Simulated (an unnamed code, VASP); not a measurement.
# NaOsCl3: VASP beside the unnamed code

One calculation is typed for both programs; each brings its own data sets. How far apart do they land? The cell is generated by rule, not measured, and may not be a known phase. The cell is taken from a series of runs on this material, whose earlier steps may have relaxed, scaled, displaced or heated it; both programs get it as it stands.

Method: plane waves, with VASP 6.6.1 beside it; PBEsol, in the unnamed code.

The structure was built from a prototype and need not be the compound's stable phase.

### Step 1. Starting point

The structure is cubic, space group Pm-3m (No. 221). The conventional cell has a = 5.366 Å, b = 5.366 Å, c = 5.366 Å, α = 90.00°, β = 90.00°, γ = 90.00°. Nearest to Na lie 12 Cl at 3.79 Å. Os has 6 Cl at 2.68 Å nearest. Cl has 2 Os at 2.68 Å nearest. Farther neighbours and most contacts between anions are not listed.

### Step 2. VASP: relaxation of cell and atoms, PBEsol

The relaxed volume is the usual yardstick between codes: in a stiff, nearly cubic crystal its relative difference is about their pressure difference at one cell divided by the bulk modulus.

Lines of VASP's logs that name or quote its potential files are left out.

INCAR reads:

```
SYSTEM = NaOsCl3
  PREC = Accurate
  ENCUT = 600
  EDIFF = 1E-7
  ISMEAR = -1
  SIGMA = 0.02
  LREAL = .FALSE.
  LASPH = .TRUE.
  NELM = 100
  ALGO = Normal
  ISIF = 3
  LWAVE = .FALSE.
  LCHARG = .FALSE.
  GGA = PS
  IBRION = 2
  NSW = 100
  EDIFFG = -0.01
```

POSCAR reads:

```
NaOsCl3
1.0
    5.3658000000      0.0000000000      0.0000000000
    0.0000000000      5.3658000000      0.0000000000
    0.0000000000      0.0000000000      5.3658000000
Na Os Cl
1 1 3
Direct
    0.0000000000      0.0000000000      0.0000000000
    0.5000000000      0.5000000000      0.5000000000
    0.5000000000      0.5000000000      0.0000000000
    0.5000000000      0.0000000000      0.5000000000
    0.0000000000      0.5000000000      0.5000000000
```

KPOINTS reads:

```
regular mesh
0
G
  4 4 4
  0 0 0
```

The projector-augmented-wave data sets are Na_pv, Os and Cl (PBE family, release 64).

Run with:

```bash
> mpirun -np 1 vasp_std > vasp.out
```

Numbers of over 12 decimals in the logs are rounded to 6 here.

The log of the run:

```text
[banner, memory and clock lines left out]
POSCAR found type information on POSCAR NaOsCl
 POSCAR found :  3 types and       5 ions
|                                                                             |
|                                                                             |
|     You enforced a specific xc type in the INCAR file but a different       |
|     [... a line on the potential file left out ...]
|     I HOPE YOU KNOW WHAT YOU ARE DOING!                                     |
|                                                                             |

 LDA part: xc-table for (Slater+PW92), standard interpolation
 POSCAR, INCAR and KPOINTS ok, starting setup
 FFT: planning ... GRIDC
 FFT: planning ... GRID_SOFT
 FFT: planning ... GRID
 WAVECAR not read
 entering main loop
N       E                     dE             d eps       ncg     rms          rms(c)
DAV:   1     0.315625269952E+03    0.31563E+03   -0.16752E+04   448   0.162E+03
DAV:   2     0.218155811014E+02   -0.29381E+03   -0.28565E+03   546   0.377E+02
DAV:   3    -0.185954105630E+02   -0.40411E+02   -0.39637E+02   574   0.130E+02
DAV:   4    -0.203454818017E+02   -0.17501E+01   -0.16394E+01   502   0.288E+01
DAV:   5    -0.204277004894E+02   -0.82219E-01   -0.82171E-01   640   0.592E+00    0.109E+01
DAV:   6    -0.195464045691E+02    0.88130E+00   -0.46442E+00   612   0.116E+01    0.529E+00
DAV:   7    -0.194805189422E+02    0.65886E-01   -0.34678E-01   574   0.421E+00    0.324E+00
DAV:   8    -0.194554459123E+02    0.25073E-01   -0.50035E-02   448   0.170E+00    0.393E-01
DAV:   9    -0.194548922447E+02    0.55367E-03   -0.42686E-03   574   0.459E-01    0.212E-01
DAV:  10    -0.194553039829E+02   -0.41174E-03   -0.57105E-03   440   0.532E-01    0.104E-01
DAV:  11    -0.194553414141E+02   -0.37431E-04   -0.22268E-04   546   0.158E-01    0.450E-02
DAV:  12    -0.194553470661E+02   -0.56519E-05   -0.23644E-05   540   0.409E-02    0.159E-02
DAV:  13    -0.194553521882E+02   -0.51222E-05   -0.11813E-05   472   0.266E-02    0.391E-03
DAV:  14    -0.194553527410E+02   -0.55274E-06   -0.66636E-07   520   0.636E-03    0.269E-03
DAV:  15    -0.194553527329E+02    0.80190E-08   -0.40234E-08   292   0.192E-03
   1 F= -.19455353E+02 E0= -.19445681E+02  d E =-.194554E+02
[...]
2 F= -.21256209E+02 E0= -.21248696E+02  d E =-.180086E+01
[...]
3 F= -.21337858E+02 E0= -.21330824E+02  d E =-.188251E+01
[...]
4 F= -.21337723E+02 E0= -.21330742E+02  d E =-.188237E+01
[...]
5 F= -.21338028E+02 E0= -.21331006E+02  d E =-.305320E-03
       N       E                     dE             d eps       ncg     rms          rms(c)
DAV:   1    -0.213385762442E+02   -0.54795E-03   -0.12231E-02   458   0.942E-01    0.162E-01
DAV:   2    -0.213381678524E+02    0.40839E-03   -0.72563E-04   476   0.197E-01    0.817E-02
DAV:   3    -0.213380841712E+02    0.83681E-04   -0.31104E-04   524   0.117E-01    0.312E-02
DAV:   4    -0.213380845807E+02   -0.40948E-06   -0.48935E-06   478   0.171E-02    0.168E-02
DAV:   5    -0.213380860667E+02   -0.14860E-05   -0.85295E-07   526   0.725E-03    0.252E-03
DAV:   6    -0.213380860519E+02    0.14745E-07   -0.40750E-08   256   0.160E-03
   6 F= -.21338086E+02 E0= -.21331076E+02  d E =-.363072E-03
[... lines that VASP prints between these steps are left out, but for these:]
 ZBRENT: extrapolating
 ZBRENT: bracketing found
 ZBRENT: accuracy reached
 reached required accuracy - stopping structural energy minimisation
```

Parts of OUTCAR (step 2):

```text
 ion  position               nearest neighbor table
   1  0.000  0.000  0.000-
   2  0.500  0.500  0.500-   3 2.68   4 2.68   5 2.68   3 2.68   4 2.68   5 2.68
   3  0.500  0.500  0.000-   2 2.68   2 2.68
   4  0.500  0.000  0.500-   2 2.68   2 2.68
   5  0.000  0.500  0.500-   2 2.68   2 2.68

----------------------------------------------------------------------------------------

  volume of cell :     154.4911

  direct lattice vectors                    reciprocal lattice vectors
     5.365800000  0.000000000  0.000000000     0.186365500  0.000000000  0.000000000
     0.000000000  5.365800000  0.000000000     0.000000000  0.186365500  0.000000000
     0.000000000  0.000000000  5.365800000     0.000000000  0.000000000  0.186365500

 Following reciprocal coordinates:
            Coordinates               Weight
  0.000000  0.000000  0.000000      1.000000
  0.250000  0.000000  0.000000      6.000000
  0.500000  0.000000  0.000000      3.000000
  0.250000  0.250000  0.000000     12.000000
  0.500000  0.250000  0.000000     12.000000
  0.500000  0.500000  0.000000      3.000000
  0.250000  0.250000  0.250000      8.000000
  0.500000  0.250000  0.250000     12.000000
  0.500000  0.500000  0.250000      6.000000
  0.500000  0.500000  0.500000      1.000000
   k-points           NKPTS =     10   k-points in BZ     NKDIM =     10   number of bands    NBANDS=     22
   number of dos      NEDOS =    301   number of ions     NIONS =      5
   total plane-waves  NPLWV = 110592
   dimension x,y,z NGX =    48 NGY =   48 NGZ =   48
   dimension x,y,z NGXF=    96 NGYF=   96 NGZF=   96
   ions per type =               1   1   3
   NGX,Y,Z   is equivalent  to a cutoff of  14.87, 14.87, 14.87 a.u.
   NGXF,Y,Z  is equivalent  to a cutoff of  29.74, 29.74, 29.74 a.u.
 SYSTEM =  NaOsCl3
[...]
21       5.1909      0.00000
     22       5.6151      0.00000

 k-point     2 :       0.2500    0.0000    0.0000
  band No.  band energies     occupation
      1     -21.2361      2.00000
      2     -21.2353      2.00000
      3     -21.2353      2.00000
      4     -13.3541      2.00000
      5     -12.5200      2.00000
      6     -12.5059      2.00000
      7      -3.0413      2.00000
      8      -2.2215      2.00000
      9      -2.2215      2.00000
     10      -0.7099      2.00000
     11      -0.6942      2.00000
     12      -0.6942      2.00000
     13      -0.2025      2.00000
     14       0.1364      2.00000
     15       0.1364      2.00000
     16       1.8059      2.00000
     17       2.7645      2.00000
     18       2.7645      2.00000
     19       3.1524      2.00000
     20       4.0354      0.00000
     21       5.9407      0.00000
     22       7.3270      0.00000

 k-point     3 :       0.5000    0.0000    0.0000
  band No.  band energies     occupation
      1     -21.2368      2.00000
      2     -21.2353      2.00000
      3     -21.2353      2.00000
      4     -13.1881      2.00000
      5     -12.5394      2.00000
      6     -12.5000      2.00000
      7      -3.7122      2.00000
      8      -1.9943      2.00000
      9      -1.9943      2.00000
     10      -1.2760      2.00000
     11      -1.2760      2.00000
     12      -1.1656      2.00000
     13      -0.3304      2.00000
     14       0.1357      2.00000
     15       0.1357      2.00000
     16       1.8230      2.00000
     17       3.1562      2.00000
     18       3.5550      1.99951
     19       3.5550      1.99951
     20       4.2575      0.00000
     21       7.4413      0.00000
     22       7.6715      0.00000

 k-point     4 :       0.2500    0.2500    0.0000
  band No.  band energies     occupation
      1     -21.2360      2.00000
      2     -21.2359      2.00000
      3     -21.2353      2.00000
      4     -13.2032      2.00000
      5     -12.5151      2.00000
      6     -12.5080      2.00000
      7      -3.2765      2.00000
      8      -2.7060      2.00000
      9      -2.0979      2.00000
     10      -1.7476      2.00000
     11      -0.7937      2.00000
     12      -0.4753      2.00000
     13      -0.4652      2.00000
     14      -0.4643      2.00000
     15       0.2619      2.00000
     16       2.7392      2.00000
     17       2.8061      2.00000
     18       3.1275      2.00000
     19       3.5168      1.99993
     20       5.4614      0.00000
     21       6.5868      0.00000
     22       8.0363      0.00000

------------------------ aborting loop because EDIFF is reached ----------------------------------------

  FORCE on cell =-STRESS in cart. coord.  units (eV):
  Direction    XX          YY          ZZ          XY          YZ          ZX
  --------------------------------------------------------------------------------------
  augment    -0.99148    -0.99148    -0.99148     0.00000    -0.00000    -0.00000
  -------------------------------------------------------------------------------------
  Total        0.0006052      0.0006052      0.0006052      0.0000000     -0.0000000      0.0000000
  in kB        0.0088185      0.0088185      0.0088185      0.0000000     -0.0000000      0.0000000
  external PRESSURE =       0.0088185 kB  Pullay stress =       0.0000000 kB

 VOLUME and BASIS-vectors are now :
 -----------------------------------------------------------------------------
  energy-cutoff  :      600.00
  volume of cell :      109.96
      direct lattice vectors                 reciprocal lattice vectors
     4.790903507  0.000000000  0.000000000     0.208728896 -0.000000000  0.000000000
     0.000000000  4.790903507  0.000000000    -0.000000000  0.208728896 -0.000000000
    -0.000000000  0.000000000  4.790903507    -0.000000000 -0.000000000  0.208728896

 POSITION                                       TOTAL-FORCE (eV/Angst)
 -----------------------------------------------------------------------------------
      0.00000      0.00000      0.00000         0.000000      0.000000      0.000000
      2.39545      2.39545      2.39545         0.000000      0.000000      0.000000
      2.39545      2.39545      0.00000         0.000000     -0.000000      0.000000
      2.39545      0.00000      2.39545         0.000000      0.000000      0.000000
      0.00000      2.39545      2.39545        -0.000000     -0.000000      0.000000
 -----------------------------------------------------------------------------------
    total drift:                                0.000000     -0.000000     -0.000000

  FREE ENERGIE OF THE ION-ELECTRON SYSTEM (eV)
  ---------------------------------------------------
  free  energy   TOTEN  =       -21.3380860519 eV

  energy  without entropy=      -21.3240657288  energy(sigma->0) =      -21.33107589

 reached required accuracy - stopping structural energy minimisation

[... 6 further parts left out ...]
```

This run has no spin polarisation, so a moment on Os, if there is one, isn't seen.

(Part 1 of 2 ends here.)

[Lines on the potential files, build, host, timing and source positions are cut from VASP's logs without a mark.]

[Logs are printed without paths, hosts, clocks, repeated set-up lines and the standing remarks that a program may print on its own settings, such as how far it seeks lower states.]

[Hosts, paths, dates, database ids (printed as entryN), source tags and the programs' standing remarks are cut or masked in the printed files.]

[VASP runs that did not converge can be left out without a line of their own.]
